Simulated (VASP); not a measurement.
# CdSiN2 (alpha-NaFeO2 type (invented)) (R-3m) in VASP: notebook

The runs below take CdSiN2 (alpha-NaFeO2 type (invented)) through single point, with PBE.

All numbers are computed with VASP 6.6.1; they aren't measurements. Logs are shortened: lines on timing, memory, paths and dates and some standing lists are left out, and cuts for length are marked.

## (1) The cell of the first run

It takes space group R-3m (No. 166, trigonal). Conventional cell: a = 2.921 Å, b = 2.921 Å, c = 16.619 Å, α = 90.00°, β = 90.00°, γ = 120.00°. Cd (site symmetry -3m) has 6 N at 2.46 Å and 6 Cd at 2.92 Å within 3.2 Å. Si (site symmetry -3m) has 6 N at 1.95 Å within 2.6 Å. Within 2.6 Å of N (site symmetry 3m) lie 3 Si at 1.95 Å and 3 Cd at 2.46 Å and 3 N at 2.58 Å.

## (2) Single point, PBE

File INCAR:

```
SYSTEM = CdSiN2
PREC = Accurate
ENCUT = 520
EDIFF = 1E-7
ISMEAR = 0
SIGMA = 0.1
LREAL = .False.
LASPH = .True.
NELM = 100
ALGO = Normal
ISIF = 2
LWAVE = .False.
LCHARG = .True.
GGA = PE
LELF = .True.
LVHAR = .True.
NBANDS = 21
```

File KPOINTS:

```
regular mesh
0
Gamma
  9 9 9
  0 0 0
```

File POSCAR:

```
CdSiN2
1.0
    1.4606024750      0.8432792321      5.5397962235
   -1.4606024750      0.8432792321      5.5397962235
    0.0000000000     -1.6865584643      5.5397962235
Cd Si N
1 1 2
Direct
    1.0000000000      0.0000000000      0.0000000000
    0.5000000000      0.5000000000      0.5000000000
    0.2255979350      0.2255979350      0.2255979350
    0.7744020650      0.7744020650      0.7744020650
```

Potentials or basis: VASP PAW PBE potentials, release 64 (Cd, Si, N).

The run is started by

```console
> cat potpaw_PBE.64/Cd/POTCAR potpaw_PBE.64/Si/POTCAR potpaw_PBE.64/N/POTCAR > POTCAR
> mpirun -np 1 vasp_std > vasp.out
```

OUTCAR:

```text
SYSTEM = CdSiN2
   PREC = Accurate
   ENCUT = 520
   EDIFF = 1E-7
   ISMEAR = 0
   LREAL = .False.
   LASPH = .True.
   NELM = 100
   ISIF = 2
   GGA = PE

 ion  position               nearest neighbor table
   1  0.000  0.000  0.000-   4 2.46   4 2.46   3 2.46   3 2.46   4 2.46   3 2.46   2 3.24   2 3.24
                             2 3.24   2 3.24   2 3.24   2 3.24
   2  0.500  0.500  0.500-   3 1.95   3 1.95   4 1.95   4 1.95   3 1.95   4 1.95   1 3.24   1 3.24
                             1 3.24   1 3.24   1 3.24   1 3.24
   3  0.226  0.226  0.226-   2 1.95   2 1.95   2 1.95   1 2.46   1 2.46   1 2.46
   4  0.774  0.774  0.774-   2 1.95   2 1.95   2 1.95   1 2.46   1 2.46   1 2.46

  LATTYP: Found a trigonal (rhomboedric) cell.
 ALAT       =     5.7908394600
 COS(alpha) =     0.8727637063

  Lattice vectors:

 A1 = (   1.4606024750,   0.8432792321,   5.5397962235)
 A2 = (  -1.4606024750,   0.8432792321,   5.5397962235)
 A3 = (   0.0000000000,  -1.6865584643,   5.5397962235)

Analysis of symmetry for initial positions (statically):
=====================================================================
 Subroutine PRICEL returns:
 Original cell was already a primitive cell.

 Routine SETGRP: Setting up the symmetry group for a
 trigonal (rhombohedral) supercell.

 Subroutine GETGRP returns: Found 12 space group operations
 (whereof 12 operations were pure point group operations)
 out of a pool of 12 trial point group operations.

The static configuration has the point symmetry D_3d.

Analysis of symmetry for dynamics (positions and initial velocities):
=====================================================================
 Subroutine PRICEL returns:
 Original cell was already a primitive cell.

 Routine SETGRP: Setting up the symmetry group for a
 trigonal (rhombohedral) supercell.

 Subroutine GETGRP returns: Found 12 space group operations
 (whereof 12 operations were pure point group operations)
 out of a pool of 12 trial point group operations.

The dynamic configuration has the point symmetry D_3d.

 Subroutine INISYM returns: Found 12 space group operations
 (whereof 12 operations are pure point group operations),
 and found     1 'primitive' translations

----------------------------------------------------------------------------------------

                                     Primitive cell

  volume of cell :      40.9401

  direct lattice vectors                    reciprocal lattice vectors
     1.460602475  0.843279232  5.539796223     0.342324492  0.197641137  0.060170685
    -1.460602475  0.843279232  5.539796223    -0.342324492  0.197641137  0.060170685
     0.000000000 -1.686558464  5.539796223     0.000000000 -0.395282275  0.060170685

  length of vectors
     5.790839460  5.790839460  5.790839460     0.399835702  0.399835702  0.399835702

  position of ions in fractional coordinates (direct lattice)
     0.000000000  0.000000000  0.000000000
     0.500000000  0.500000000  0.500000000
     0.225597935  0.225597935  0.225597935
     0.774402065  0.774402065  0.774402065

  ion indices of the primitive-cell ions
   primitive index   ion index
                 1           1
                 2           2
                 3           3
                 4           4

----------------------------------------------------------------------------------------

 KPOINTS: regular mesh

Automatic generation of k-mesh.
 Grid dimensions read from file:
 generate k-points for:    9    9    9

 Generating k-lattice:

  Cartesian coordinates                     Fractional coordinates (reciprocal lattice)
     0.038036055  0.021960126  0.006685632     0.111111111  0.000000000  0.000000000
    -0.038036055  0.021960126  0.006685632     0.000000000  0.111111111  0.000000000
     0.000000000 -0.043920253  0.006685632     0.000000000  0.000000000  0.111111111

  Length of vectors
     0.044426189  0.044426189  0.044426189

  Shift w.r.t. Gamma in fractional coordinates (k-lattice)
     0.000000000  0.000000000  0.000000000

 Subroutine IBZKPT returns following result:
 ===========================================

 Found     85 irreducible k-points:

 Following reciprocal coordinates:
            Coordinates               Weight
  0.000000  0.000000  0.000000      1.000000
  0.111111  0.000000  0.000000      6.000000
  0.222222  0.000000 -0.000000      6.000000
  0.333333  0.000000 -0.000000      6.000000
  0.444444  0.000000 -0.000000      6.000000
  0.111111  0.111111 -0.000000      6.000000
[... 16 lines left out ...]
 -0.333333  0.333333  0.000000      6.000000
  0.444444  0.444444 -0.000000      6.000000
 [... further k-points ...]
   k-points           NKPTS =     85   k-points in BZ     NKDIM =     85   number of bands    NBANDS=     21
   number of dos      NEDOS =    301   number of ions     NIONS =      4
   total plane-waves  NPLWV = 110592
   dimension x,y,z NGX =    48 NGY =   48 NGZ =   48
   dimension x,y,z NGXF=    96 NGYF=   96 NGZF=   96
   ions per type =               1   1   2
   NGX,Y,Z   is equivalent  to a cutoff of  13.78, 13.78, 13.78 a.u.
   NGXF,Y,Z  is equivalent  to a cutoff of  27.56, 27.56, 27.56 a.u.
 SYSTEM =  CdSiN2
   PREC   = accura    normal or accurate (medium, high low for compatibility)
   ISTART =      0    job   : 0-new  1-cont  2-samecut
   ICHARG =      2    charge: 1-file 2-atom 10-const
   ISPIN  =      1    spin polarized calculation?
   LNONCOLLINEAR =      F non collinear calculations
   LSORBIT =      F    spin-orbit coupling
   LASPH  =      T    aspherical Exc in radial PAW
   ENCUT  =  520.0 eV  38.22 Ry    6.18 a.u.  10.77 10.77 10.77*2*pi/ulx,y,z
   NELM   =    100;   NELMIN=  2; NELMDL= -5     # of ELM steps
   EDIFF  = 0.1E-06   stopping-criterion for ELM
   LREAL  =      F    real-space projection
   EDIFFG = 0.1E-05   stopping-criterion for IOM
   NSW    =      0    number of steps for IOM
   IBRION =     -1    ionic relax: 0-MD 1-quasi-New 2-CG
   NFREE  =      0    steps in history (QN), initial steepest desc. (CG)
   ISIF   =      2    stress and relaxation
   ISYM   =      2    0-nonsym 1-usesym 2-fastsym
   POTIM  = 0.5000    time-step for ionic-motion
   TEBEG  =    0.0;   TEEND  =   0.0 temperature during run
   PSTRESS=    0.0 pullay stress
   NELECT =      26.0000    total number of electrons
   NUPDOWN=      -1.0000    fix difference up-down
   EMIN   =  10.00;   EMAX   =-10.00  energy-range for DOS
   EFERMI =   0.00;   METHOD = LEGACY
   ISMEAR =     0;   SIGMA  =   0.10  broadening in eV -4-tet -1-fermi 0-gaus
   EFERMI_NEDOS =   21; number of points for ismear=-14 and -15
   IALGO  =     38    algorithm
   IMIX   =      4    mixing-type and parameters
     AMIX     =   0.40;   BMIX     =  1.00
     AMIX_MAG =   1.60;   BMIX_MAG =  1.00
  volume/ion in A,a.u.               =      10.24        69.07
  Fermi-wavevector in a.u.,A,eV,Ry     =   1.407180  2.659185 26.941669  1.980157
  Thomas-Fermi vector in A             =   2.529466
   LORBIT       =      0    0 simple, 1 ext, 2 COOP (PROOUT), +10 PAW based schemes
   GGA     = PE    functional components
   LHFCALC =     F    Hartree Fock is set to
   AEXX    =    0.0000 exact exchange contribution
   IVDW    =     0    specifies the selected vdW correction
   LEPSILON=     F    determine dielectric tensor
   LRPA    =     F    only Hartree local field effects (RPA)
 non-spin polarized calculation
 Gauss-broadening in eV      SIGMA  =   0.10
  energy-cutoff  :      520.00
  volume of cell :       40.94
 maximum number of plane-waves:      1131
 NGX is ok and might be reduce to    48
   NGX = 21   NGY = 21   NGZ = 21

 number of electron      26.0000001 magnetization

 Free energy of the ion-electron system (eV)
  ---------------------------------------------------
  ext. energy  EPLUGINS =         0.00000000
  ---------------------------------------------------
  free energy    TOTEN  =       -23.16402336 eV

  energy without entropy =      -23.16402336  energy(sigma->0) =      -23.16402336

 E-fermi :   7.3292     XC(G=0): -12.4155

 val. band max:        6.8741682667   @ k =  -0.2222   0.2222   0.0000
 cond. band min:       7.8880342682   @ k =   0.0000   0.0000   0.0000
 fundamental gap:      1.0138660015
 Fermi energy:         7.3291903721

 k-point     1 :       0.0000    0.0000    0.0000
  band No.  band energies     occupation
      1     -11.0220      2.00000
      2      -7.3012      2.00000
      3      -2.6427      2.00000
      4      -1.8272      2.00000
      5      -1.8272      2.00000
      6      -0.9606      2.00000
[... 13 lines left out ...]
     20      20.1357      0.00000
     21      20.1357      0.00000

 k-point     2 :       0.1111    0.0000    0.0000
  band No.  band energies     occupation
      1     -10.8006      2.00000
      2      -7.2052      2.00000
      3      -2.4449      2.00000
      4      -1.8778      2.00000
      5      -1.6983      2.00000
      6      -1.0444      2.00000
[... 13 lines left out ...]
     20      19.4136      0.00000
     21      20.4203      0.00000

 k-point     3 :       0.2222    0.0000   -0.0000
  band No.  band energies     occupation
      1     -10.1584      2.00000
      2      -6.9508      2.00000
      3      -2.3336      2.00000
      4      -1.6911      2.00000
      5      -1.3582      2.00000
      6      -1.2891      2.00000
[... 13 lines left out ...]
     20      18.2349      0.00000
     21      20.1842      0.00000
[... 457 lines left out ...]
 k-point    23 :      -0.3333    0.3333    0.0000
  band No.  band energies     occupation
      1      -7.0218      2.00000
      2      -7.0182      2.00000
      3      -2.2883      2.00000
      4      -1.7947      2.00000
      5      -1.7449      2.00000
      6      -1.6660      2.00000
[... 13 lines left out ...]
     20      18.9954      0.00000
     21      19.5454      0.00000

 k-point    24 :       0.4444    0.4444   -0.0000
  band No.  band energies     occupation
      1      -8.0380      2.00000
      2      -6.9178      2.00000
      3      -2.8580      2.00000
      4      -1.8807      2.00000
      5      -1.5554      2.00000
      6      -1.2306      2.00000
[... 13 lines left out ...]
     20      19.0382      0.00000
     21      20.2932      0.00000

 [... further k-points ...]
[... 5 lines left out ...]
  --------------------------------------------------------------------------------------
  -------------------------------------------------------------------------------------
  Total        0.2082401      0.2082401      0.3034714      0.0000000     -0.0000000      0.0000000
  in kB        8.1494165      8.1494165     11.8762648      0.0000000     -0.0000000      0.0000000
  external PRESSURE =       9.3916993 kB  Pullay stress =       0.0000000 kB

 VOLUME and BASIS-vectors are now :
 -----------------------------------------------------------------------------
  energy-cutoff  :      520.00
  volume of cell :       40.94
      direct lattice vectors                 reciprocal lattice vectors
     1.460602475  0.843279232  5.539796223     0.342324492  0.197641137  0.060170685
    -1.460602475  0.843279232  5.539796223    -0.342324492  0.197641137  0.060170685
     0.000000000 -1.686558464  5.539796223     0.000000000 -0.395282275  0.060170685

 POSITION                                       TOTAL-FORCE (eV/Angst)
 -----------------------------------------------------------------------------------
      0.00000      0.00000      0.00000        -0.000000      0.000000      0.000000
      0.00000     -0.00000      8.30969         0.000000      0.000000      0.000000
      0.00000     -0.00000      3.74930        -0.000000      0.000000     -0.081063
      0.00000     -0.00000     12.87009        -0.000000     -0.000000      0.081063
 -----------------------------------------------------------------------------------
    total drift:                                0.000000      0.000000     -0.000000

  FREE ENERGIE OF THE ION-ELECTRON SYSTEM (eV)
  ---------------------------------------------------
  free  energy   TOTEN  =       -23.1640233597 eV

  energy  without entropy=      -23.1640233597  energy(sigma->0) =      -23.16402336
```

Run time: 2.6 min. Hardware: 1 thread of Intel Xeon 6975P-C (Granite Rapids), shared host; peak memory 0.35 GiB.

Results:

| Item | Value |
| --- | --- |
| Free energy | -23.1640 eV |
| Pressure | 0.9 GPa |
| Largest force | 0.081 eV/Å |
| Band gap on the k mesh | 1.01 eV, indirect (least direct gap 1.68 eV) |

Forces in eV/Å, atoms in the order of the input:
```
Cd   0.000  0.000  0.000
Si   0.000  0.000  0.000
N    0.000  0.000 -0.081
N    0.000  0.000  0.081
```

A k mesh can miss the band edges. PBE gaps usually lie below the measured ones, often by a third to a half.

## (3) Single point, PBE

File INCAR:

```
PREC = Accurate
ENCUT = 520
EDIFF = 1E-7
ISMEAR = 0
SIGMA = 0.01
LREAL = F
LASPH = T
NELM = 80
ALGO = Normal
ISIF = 2
LWAVE = F
LCHARG = F
GGA = PE
NBANDS = 21
```

File KPOINTS:

```
regular mesh
0
Gamma
  12 12 12
```

File POSCAR:

```
CdSiN2
1.0
    1.4607639066      0.8433724347      5.5414494718
   -1.4607639066      0.8433724347      5.5414494718
    0.0000000000     -1.6867448694      5.5414494718
Cd Si N
1 1 2
Direct
    1.0000000000      0.0000000000      0.0000000000
    0.5000000000      0.5000000000      0.5000000000
    0.2255594622      0.2255594622      0.2255594622
    0.7744405378      0.7744405378      0.7744405378
```

Potentials or basis: VASP PAW PBE potentials, release 64 (Cd, Si, N).

The run is started by

```console
> cat potpaw_PBE.64/Cd/POTCAR potpaw_PBE.64/Si/POTCAR potpaw_PBE.64/N/POTCAR > POTCAR
> mpirun -np 1 vasp_std > vasp.out
```

OUTCAR:

```text
PREC = Accurate
   ENCUT = 520
   EDIFF = 1E-7
   ISMEAR = 0
   LREAL = F
   LASPH = T
   NELM = 80
   ISIF = 2
   GGA = PE

 ion  position               nearest neighbor table
   1  0.000  0.000  0.000-   4 2.46   4 2.46   3 2.46   3 2.46   4 2.46   3 2.46   2 3.24   2 3.24
                             2 3.24   2 3.24   2 3.24   2 3.24
   2  0.500  0.500  0.500-   3 1.95   3 1.95   4 1.95   4 1.95   3 1.95   4 1.95   1 3.24   1 3.24
                             1 3.24   1 3.24   1 3.24   1 3.24
   3  0.226  0.226  0.226-   2 1.95   2 1.95   2 1.95   1 2.46   1 2.46   1 2.46
   4  0.774  0.774  0.774-   2 1.95   2 1.95   2 1.95   1 2.46   1 2.46   1 2.46

  LATTYP: Found a trigonal (rhomboedric) cell.
 ALAT       =     5.7924753347
 COS(alpha) =     0.8728074517

  Lattice vectors:

 A1 = (   1.4607639066,   0.8433724347,   5.5414494718)
 A2 = (  -1.4607639066,   0.8433724347,   5.5414494718)
 A3 = (   0.0000000000,  -1.6867448694,   5.5414494718)

Analysis of symmetry for initial positions (statically):
=====================================================================
 Subroutine PRICEL returns:
 Original cell was already a primitive cell.

[... 170 lines left out ...]
  free energy    TOTEN  =       -23.16466819 eV

  energy without entropy =      -23.16466819  energy(sigma->0) =      -23.16466819

 E-fermi :   6.9817     XC(G=0): -12.4126

 val. band max:        6.8674614701   @ k =  -0.1667   0.2500   0.0833
 cond. band min:       7.8749749361   @ k =   0.0000   0.0000   0.0000
 fundamental gap:      1.0075134660
 Fermi energy:         6.9817348073

 k-point     1 :       0.0000    0.0000    0.0000
  band No.  band energies     occupation
      1     -11.0260      2.00000
      2      -7.3038      2.00000
      3      -2.6464      2.00000
      4      -1.8333      2.00000
      5      -1.8333      2.00000
      6      -0.9672      2.00000
[... 565 lines left out ...]
     20      17.9176      0.00000
     21      20.0057      0.00000

 [... further k-points ...]
[... 5 lines left out ...]
  --------------------------------------------------------------------------------------
  -------------------------------------------------------------------------------------
  Total        0.1885002      0.1885002      0.2859998      0.0000000      0.0000000      0.0000000
  in kB        7.3730687      7.3730687     11.1867057      0.0000000      0.0000000      0.0000000
  external PRESSURE =       8.6442810 kB  Pullay stress =       0.0000000 kB

 VOLUME and BASIS-vectors are now :
 -----------------------------------------------------------------------------
  energy-cutoff  :      520.00
  volume of cell :       40.96
      direct lattice vectors                 reciprocal lattice vectors
     1.460763907  0.843372435  5.541449472     0.342286661  0.197619296  0.060152734
    -1.460763907  0.843372435  5.541449472    -0.342286661  0.197619296  0.060152734
     0.000000000 -1.686744869  5.541449472     0.000000000 -0.395238592  0.060152734

 POSITION                                       TOTAL-FORCE (eV/Angst)
 -----------------------------------------------------------------------------------
      0.00000      0.00000      0.00000        -0.000000      0.000000     -0.000000
      0.00000      0.00000      8.31217         0.000000      0.000000     -0.000000
      0.00000      0.00000      3.74978         0.000000     -0.000000     -0.071036
      0.00000      0.00000     12.87457         0.000000     -0.000000      0.071036
 -----------------------------------------------------------------------------------
    total drift:                                0.000000      0.000000      0.000000

  FREE ENERGIE OF THE ION-ELECTRON SYSTEM (eV)
  ---------------------------------------------------
  free  energy   TOTEN  =       -23.1646681891 eV

  energy  without entropy=      -23.1646681891  energy(sigma->0) =      -23.16466819
```

It took 5 min on 1 thread of Intel Xeon 6975P-C (Granite Rapids), shared host; peak memory 0.43 GiB.

Results:

```
Free energy            : -23.1647 eV
Pressure               : 0.9 GPa
Largest force          : 0.071 eV/Å
Band gap on the k mesh : 1.01 eV, indirect (least direct gap 1.68 eV)
```

Forces on the atoms (eV/Å):
```
Cd   0.000  0.000  0.000
Si   0.000  0.000  0.000
N    0.000  0.000 -0.071
N    0.000  0.000  0.071
```

Stress tensor (GPa, compression positive):
```
0.74 0.00 0.00
0.00 0.74 0.00
0.00 0.00 1.12
```

A k mesh can miss the band edges.
